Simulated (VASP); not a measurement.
Calculation: PBE GGA, VASP's PBE PAW potentials (set 64) (plane waves; VASP 6.6.1).

A VASP calculation is set up with these files.

### INCAR
```
ALGO=Fast
EDIFF=1E-5
EDIFFG=-0.03
ENCUT=400
GGA=PE
IBRION=2
ISIF=2
ISMEAR=0
ISYM=0
LASPH=.TRUE.
LCHARG=.FALSE.
LMAXMIX=4
LREAL=Auto
LWAVE=.TRUE.
NELECT=260.0
NELM=100
NELMIN=4
NSW=60
PREC=Normal
SIGMA=0.05
SYSTEM=Ga31As32Si
```

File KPOINTS:
```
K-points
0
Gamma
 1 1 1
```

File POSCAR:
```
Ga31As32Si
1.0
 11.5222104212   0.0000000000   0.0000000000
  0.0000000000  11.5222104212   0.0000000000
  0.0000000000   0.0000000000  11.5222104212
Ga As Si
31 32 1
direct
  0.5000000000   0.0000000000   0.0000000000
  0.7500000000   0.2500000000   0.0000000000
  0.7500000000   0.0000000000   0.2500000000
  0.0000000000   0.0000000000   0.0000000000
  0.2500000000   0.2500000000   0.0000000000
  0.5000000000   0.5000000000   0.0000000000
  0.7500000000   0.7500000000   0.0000000000
  0.2500000000   0.0000000000   0.2500000000
  0.5000000000   0.2500000000   0.2500000000
  0.7500000000   0.5000000000   0.2500000000
  0.5000000000   0.0000000000   0.5000000000
  0.7500000000   0.2500000000   0.5000000000
  0.7500000000   0.0000000000   0.7500000000
  0.0000000000   0.5000000000   0.0000000000
  0.2500000000   0.7500000000   0.0000000000
  0.0000000000   0.2500000000   0.2500000000
  0.2500000000   0.5000000000   0.2500000000
  0.5000000000   0.7500000000   0.2500000000
  0.0000000000   0.0000000000   0.5000000000
  0.2500000000   0.2500000000   0.5000000000
  0.7500000000   0.7500000000   0.5000000000
  0.2500000000   0.0000000000   0.7500000000
  0.5000000000   0.2500000000   0.7500000000
  0.7500000000   0.5000000000   0.7500000000
  0.0000000000   0.7500000000   0.2500000000
  0.0000000000   0.5000000000   0.5000000000
  0.2500000000   0.7500000000   0.5000000000
  0.0000000000   0.2500000000   0.7500000000
  0.2500000000   0.5000000000   0.7500000000
  0.5000000000   0.7500000000   0.7500000000
  0.0000000000   0.7500000000   0.7500000000
  0.6250000000   0.1250000000   0.1250000000
  0.8750000000   0.3750000000   0.1250000000
  0.8750000000   0.1250000000   0.3750000000
  0.1250000000   0.1250000000   0.1250000000
  0.3750000000   0.3750000000   0.1250000000
  0.6250000000   0.6250000000   0.1250000000
  0.8750000000   0.8750000000   0.1250000000
  0.3750000000   0.1250000000   0.3750000000
  0.6254130000   0.3791350000   0.3785160000
  0.8750000000   0.6250000000   0.3750000000
  0.6250000000   0.1250000000   0.6250000000
  0.8750000000   0.3750000000   0.6250000000
  0.8750000000   0.1250000000   0.8750000000
  0.1250000000   0.6250000000   0.1250000000
  0.3750000000   0.8750000000   0.1250000000
  0.1250000000   0.3750000000   0.3750000000
  0.3759360000   0.6266890000   0.3753570000
  0.6250000000   0.8750000000   0.3750000000
  0.1250000000   0.1250000000   0.6250000000
  0.3760740000   0.3791450000   0.6264650000
  0.6228940000   0.6213760000   0.6265390000
  0.8750000000   0.8750000000   0.6250000000
  0.3750000000   0.1250000000   0.8750000000
  0.6250000000   0.3750000000   0.8750000000
  0.8750000000   0.6250000000   0.8750000000
  0.1250000000   0.8750000000   0.3750000000
  0.1250000000   0.6250000000   0.6250000000
  0.3750000000   0.8750000000   0.6250000000
  0.1250000000   0.3750000000   0.8750000000
  0.3750000000   0.6250000000   0.8750000000
  0.6250000000   0.8750000000   0.8750000000
  0.1250000000   0.8750000000   0.8750000000
  0.4995300000   0.4975620000   0.5034130000
```

POTCAR, in this order: Ga As Si (PBE.64 set). Program: vasp_gam.

The run wrote:

OSZICAR:
```
       N       E                     dE             d eps       ncg     rms          rms(c)
DAV:   1     0.156291405398E+04    0.15629E+04   -0.94205E+04   328   0.112E+03
DAV:   2    -0.593146853580E+02   -0.16222E+04   -0.15434E+04   412   0.201E+02
DAV:   3    -0.252034421150E+03   -0.19272E+03   -0.18731E+03   400   0.713E+01
DAV:   4    -0.258873547222E+03   -0.68391E+01   -0.67660E+01   376   0.137E+01
DAV:   5    -0.259030882552E+03   -0.15734E+00   -0.15627E+00   400   0.208E+00    0.213E+01
RMM:   6    -0.253143129326E+03    0.58878E+01   -0.83338E+00   328   0.395E+00    0.125E+01
RMM:   7    -0.252368205441E+03    0.77492E+00   -0.12070E+01   328   0.465E+00    0.284E+00
RMM:   8    -0.252262698937E+03    0.10551E+00   -0.20111E+00   328   0.244E+00    0.944E-01
RMM:   9    -0.252212201656E+03    0.50497E-01   -0.21707E-01   332   0.791E-01    0.251E-01
RMM:  10    -0.252219945187E+03   -0.77435E-02   -0.50226E-02   336   0.336E-01    0.278E-01
RMM:  11    -0.252218205281E+03    0.17399E-02   -0.25951E-02   328   0.250E-01    0.122E-01
RMM:  12    -0.252218019363E+03    0.18592E-03   -0.20064E-03   334   0.900E-02    0.871E-02
RMM:  13    -0.252217687599E+03    0.33176E-03   -0.12378E-03   328   0.554E-02    0.796E-03
RMM:  14    -0.252217705101E+03   -0.17502E-04   -0.20955E-04   363   0.225E-02    0.865E-03
RMM:  15    -0.252217700391E+03    0.47107E-05   -0.16633E-05   213   0.825E-03
   1 F= -.25221770E+03 E0= -.25219052E+03  d E =-.252218E+03
       N       E                     dE             d eps       ncg     rms          rms(c)
DAV:   1    -0.252268330985E+03   -0.50626E-01   -0.17370E+00   368   0.234E+00    0.478E-01
RMM:   2    -0.252278883183E+03   -0.10552E-01   -0.12605E-01   328   0.605E-01    0.149E-01
RMM:   3    -0.252280547800E+03   -0.16646E-02   -0.18266E-02   339   0.244E-01    0.892E-02
RMM:   4    -0.252280648168E+03   -0.10037E-03   -0.28608E-03   336   0.100E-01    0.385E-02
RMM:   5    -0.252280710217E+03   -0.62048E-04   -0.69527E-04   357   0.461E-02    0.182E-02
RMM:   6    -0.252280719895E+03   -0.96779E-05   -0.11425E-04   290   0.190E-02    0.472E-03
RMM:   7    -0.252280721952E+03   -0.20572E-05   -0.21054E-05   206   0.853E-03
   2 F= -.25228072E+03 E0= -.25225370E+03  d E =-.630216E-01
       N       E                     dE             d eps       ncg     rms          rms(c)
DAV:   1    -0.252286610034E+03   -0.58901E-02   -0.54847E-01   352   0.131E+00    0.266E-01
RMM:   2    -0.252289912228E+03   -0.33022E-02   -0.39545E-02   328   0.340E-01    0.830E-02
RMM:   3    -0.252290431203E+03   -0.51897E-03   -0.57406E-03   339   0.138E-01    0.484E-02
RMM:   4    -0.252290464136E+03   -0.32933E-04   -0.91574E-04   338   0.564E-02    0.204E-02
RMM:   5    -0.252290483180E+03   -0.19044E-04   -0.21339E-04   340   0.256E-02    0.102E-02
RMM:   6    -0.252290485770E+03   -0.25902E-05   -0.31517E-05   216   0.103E-02
   3 F= -.25229049E+03 E0= -.25226377E+03  d E =-.727854E-01
       N       E                     dE             d eps       ncg     rms          rms(c)
DAV:   1    -0.252296230374E+03   -0.57472E-02   -0.16252E-01   336   0.743E-01    0.154E-01
RMM:   2    -0.252297099235E+03   -0.86886E-03   -0.11494E-02   328   0.192E-01    0.488E-02
RMM:   3    -0.252297241467E+03   -0.14223E-03   -0.17915E-03   339   0.780E-02    0.281E-02
RMM:   4    -0.252297250158E+03   -0.86906E-05   -0.28489E-04   339   0.314E-02    0.127E-02
RMM:   5    -0.252297254883E+03   -0.47246E-05   -0.61435E-05   265   0.146E-02
   4 F= -.25229725E+03 E0= -.25227006E+03  d E =-.676911E-02
       N       E                     dE             d eps       ncg     rms          rms(c)
DAV:   1    -0.252298375025E+03   -0.11249E-02   -0.11778E-01   344   0.632E-01    0.131E-01
RMM:   2    -0.252299017392E+03   -0.64237E-03   -0.84227E-03   328   0.164E-01    0.418E-02
RMM:   3    -0.252299124873E+03   -0.10748E-03   -0.13285E-03   339   0.672E-02    0.244E-02
RMM:   4    -0.252299132160E+03   -0.72872E-05   -0.21218E-04   339   0.271E-02    0.110E-02
RMM:   5    -0.252299135887E+03   -0.37264E-05   -0.46815E-05   248   0.127E-02
   5 F= -.25229914E+03 E0= -.25227157E+03  d E =-.865012E-02
       N       E                     dE             d eps       ncg     rms          rms(c)
DAV:   1    -0.252301704258E+03   -0.25721E-02   -0.70301E-02   328   0.491E-01    0.908E-02
RMM:   2    -0.252302002140E+03   -0.29788E-03   -0.38700E-03   328   0.112E-01    0.310E-02
RMM:   3    -0.252302059440E+03   -0.57300E-04   -0.64019E-04   345   0.465E-02    0.184E-02
RMM:   4    -0.252302062209E+03   -0.27689E-05   -0.87156E-05   294   0.181E-02
   6 F= -.25230206E+03 E0= -.25227364E+03  d E =-.292632E-02
       N       E                     dE             d eps       ncg     rms          rms(c)
DAV:   1    -0.252303303820E+03   -0.12444E-02   -0.18923E-01   336   0.806E-01    0.148E-01
RMM:   2    -0.252304113318E+03   -0.80950E-03   -0.10478E-02   328   0.184E-01    0.511E-02
RMM:   3    -0.252304273170E+03   -0.15985E-03   -0.17533E-03   347   0.769E-02    0.311E-02
RMM:   4    -0.252304281585E+03   -0.84157E-05   -0.23812E-04   333   0.299E-02    0.142E-02
RMM:   5    -0.252304286358E+03   -0.47725E-05   -0.57181E-05   256   0.145E-02
   7 F= -.25230429E+03 E0= -.25227453E+03  d E =-.515047E-02
       N       E                     dE             d eps       ncg     rms          rms(c)
DAV:   1    -0.252305906463E+03   -0.16249E-02   -0.73288E-02   344   0.504E-01    0.956E-02
RMM:   2    -0.252306215589E+03   -0.30913E-03   -0.39894E-03   328   0.116E-01    0.321E-02
RMM:   3    -0.252306270528E+03   -0.54939E-04   -0.63467E-04   339   0.473E-02    0.181E-02
RMM:   4    -0.252306275021E+03   -0.44935E-05   -0.94681E-05   319   0.186E-02
   8 F= -.25230628E+03 E0= -.25227614E+03  d E =-.198866E-02
```

File OUTCAR:
```
------------------------ aborting loop because EDIFF is reached ----------------------------------------
  FORCE on cell =-STRESS in cart. coord.  units (eV):
  Direction    XX          YY          ZZ          XY          YZ          ZX
  --------------------------------------------------------------------------------------
  Total       43.0931832     43.0993142     43.0963231      0.1582525     -0.0493376     -0.0323888
  in kB       45.1348239     45.1412453     45.1381125      0.1657501     -0.0516751     -0.0339233
  external PRESSURE =      45.1380606 kB  Pullay stress =       0.0000000 kB
  volume of cell :     1529.70
      direct lattice vectors                 reciprocal lattice vectors
    11.522210421  0.000000000  0.000000000     0.086788903  0.000000000  0.000000000
     0.000000000 11.522210421  0.000000000     0.000000000  0.086788903  0.000000000
     0.000000000  0.000000000 11.522210421     0.000000000  0.000000000  0.086788903
  FREE ENERGIE OF THE ION-ELECTRON SYSTEM (eV)
  ---------------------------------------------------
  free  energy   TOTEN  =      -252.3062750213 eV

  energy  without entropy=     -252.2460012018  energy(sigma->0) =     -252.27613811

 reached required accuracy - stopping structural energy minimisation
```
(Selected blocks of OUTCAR.)

**CONTCAR**
```
Ga31As32Si
   1.00000000000000
    11.5222104212000005    0.0000000000000000    0.0000000000000000
     0.0000000000000000   11.5222104212000005    0.0000000000000000
     0.0000000000000000    0.0000000000000000   11.5222104212000005
  Ga              As              Si
    31    32     1
Direct
     0.5000258307100995    0.0002057953122106    0.0002283265245687
     0.7504451682516182    0.2493448678635719    0.0008000543966184
     0.7503837990343269    0.0004201581407390    0.2496444115732034
     0.0000035169082204    0.0000039516971371    0.9999388482177383
     0.2498443731756633    0.2497142595654293    0.9998472915801850
     0.4999500266996640    0.4999169463730775    0.0002752959422733
     0.7503730588832475    0.7503957556507227    0.9995007221471576
     0.2498165117990076    0.9999564495724370    0.2497263279936911
     0.4982360984730964    0.2509249569366006    0.2509517973688756
     0.7498322527794433    0.5024056860258150    0.2503555702377866
     0.4999793701240998    0.0001087554876987    0.4998771078280720
     0.7498717890607046    0.2502138485430108    0.5024126445154772
     0.7504275785351914    0.9994958414443643    0.7502978479592100
     0.9999176493211541    0.4999941170466968    0.0002813709614692
     0.2494449649939346    0.7505611209286271    0.0007306801122813
     0.9997357550940146    0.2497349273328308    0.2496508367130167
     0.2504786430406358    0.4979027560304853    0.2503767212011815
     0.5022875655163718    0.7498924463686010    0.2502621857134438
     0.9998140324111895    0.9999506907188263    0.5000760820402979
     0.2502602090113036    0.2502632403956156    0.4979185834904450
     0.7493687891130650    0.7493294598708333    0.4982535351527907
     0.2495829655095873    0.0005140846215534    0.7503450456738211
     0.5022794254243251    0.2499525630840032    0.7500752937564569
     0.7500734086565350    0.4974737014013016    0.7502064032753613
     0.0004292492726596    0.7504660108584489    0.2496457060048591
     0.0000968811570403    0.4999848686297206    0.4998575403045049
     0.2500686668238871    0.7500563122916162    0.5022290604217040
     0.0006587057855785    0.2494581234669119    0.7503852315046899
     0.2496734522985259    0.5025211680895074    0.7503314133268962
     0.4977283489916651    0.7500996012195360    0.7501433086450967
     0.9993525534482040    0.7506040536121867    0.7502721620106032
     0.6248994901545217    0.1261950801187885    0.1264473366905587
     0.8739296400446611    0.3749935713124394    0.1262122192774626
     0.8740011579929583    0.1261048208650459    0.3749228039992157
     0.1251824383504858    0.1251923968673952    0.1251349676552528
     0.3748393946524583    0.3746715722109824    0.1249288433156787
     0.6253321561928576    0.6253590419514962    0.1247146062689836
     0.8748468785695809    0.8748792979616177    0.1251009065485174
     0.3748444698651957    0.1249696097541905    0.3747244008241309
     0.6225560411462928    0.3781897060507685    0.3782910514991626
     0.8753198241878188    0.6254264287505782    0.3747534716882710
     0.6253179483919107    0.1246239658257512    0.6252866791117816
     0.8755388189480590    0.3746322764830430    0.6253607002198571
     0.8748728315605623    0.1251155170393417    0.8748187907095164
     0.1260241140964866    0.6249609685967961    0.1261769843166325
     0.3749877880118092    0.8741620915775302    0.1261351422137031
     0.1248131087301247    0.3747112937665870    0.3746580570282999
     0.3775676098995540    0.6227370436417196    0.3777078333800763
     0.6253734816675759    0.8752518923776730    0.3747694579694335
     0.1260473636507742    0.1259571734388072    0.6249488605910145
     0.3770923565533278    0.3775089674096628    0.6232273206228438
     0.6222860520522074    0.6221872867527062    0.6231868650741528
     0.8737361397721424    0.8739211185448978    0.6249401665762744
     0.3748971130015104    0.1259659065929662    0.8741036956060722
     0.6254009932697596    0.3745024140269829    0.8756140114499357
     0.8741382307594372    0.6250839265947513    0.8740927903433968
     0.1260207364201696    0.8742442174406162    0.3748972309140050
     0.1245531530171882    0.6254526280893320    0.6252889510836198
     0.3747011786284407    0.8754549489913638    0.6253077624764628
     0.1259014373303428    0.3748888541874688    0.8742927811565472
     0.3745939188279790    0.6254769443413181    0.8756001788399538
     0.6251080929019487    0.8742432785337954    0.8741380686942198
     0.1251259422311684    0.8749070950637823    0.8748041857541224
     0.4995564588166398    0.5000691462596855    0.5008054715070727
```

### OUTCAR
```
 val. band max:        3.1354646256   @ k =   0.0000   0.0000   0.0000

 cond. band min:       3.2006155104   @ k =   0.0000   0.0000   0.0000


 Fermi energy:         3.1552186841

 k-point     1 :       0.0000    0.0000    0.0000
  band No.  band energies     occupation
      1      -9.9741      2.00000
      2      -9.3465      2.00000
      3      -9.1276      2.00000
      4      -9.1252      2.00000
      5      -9.1243      2.00000
      6      -9.0780      2.00000
      7      -9.0770      2.00000
      8      -8.6845      2.00000
      9      -8.5811      2.00000
     10      -8.5805      2.00000
     11      -8.5793      2.00000
     12      -8.4962      2.00000
     13      -8.4932      2.00000
     14      -8.4923      2.00000
     15      -8.4893      2.00000
     16      -8.4885      2.00000
     17      -8.4861      2.00000
     18      -8.4494      2.00000
     19      -8.4485      2.00000
     20      -8.4000      2.00000
     21      -8.3990      2.00000
     22      -8.3984      2.00000
     23      -8.3729      2.00000
     24      -7.8164      2.00000
     25      -7.8159      2.00000
     26      -7.8151      2.00000
     27      -7.7010      2.00000
     28      -7.7005      2.00000
     29      -7.7001      2.00000
     30      -7.6958      2.00000
     31      -7.6942      2.00000
     32      -7.6919      2.00000
     33      -4.8449      2.00000
     34      -4.1772      2.00000
     35      -4.1764      2.00000
     36      -4.0436      2.00000
     37      -3.9980      2.00000
     38      -3.9978      2.00000
     39      -3.9967      2.00000
     40      -3.9737      2.00000
     41      -3.9733      2.00000
     42      -3.9729      2.00000
     43      -3.9380      2.00000
     44      -3.9367      2.00000
     45      -3.9231      2.00000
     46      -3.2850      2.00000
     47      -3.1564      2.00000
     48      -3.1549      2.00000
     49      -3.1538      2.00000
     50      -3.0878      2.00000
     51      -3.0872      2.00000
...
```

The cell is charged, with a uniform compensating background. Its total energy and pressure are uncorrected for this and depend on the arbitrary zero of the average potential, so the 45 kB printed above isn't a physical pressure. The supercell is sampled at Γ alone, which is coarse: total energies, pressure and levels can be off, energies of defects by several tenths of an eV.

The cell is a supercell with a defect, built from GaAs (zinc blende): Si_Ga, charge -3. The run is not spin-polarised, so no state with unpaired spins was tried. Si on a Ga site is a shallow donor, so the electrons added for charge -3 go into the host's conduction band, not into a localised defect level. Smearing spreads the last two over bands 130 to 133 (occupations 1.42, 0.20, 0.19 and 0.18), so the "val. band max" and "cond. band min" printed above are partly filled levels and don't bound a band gap.
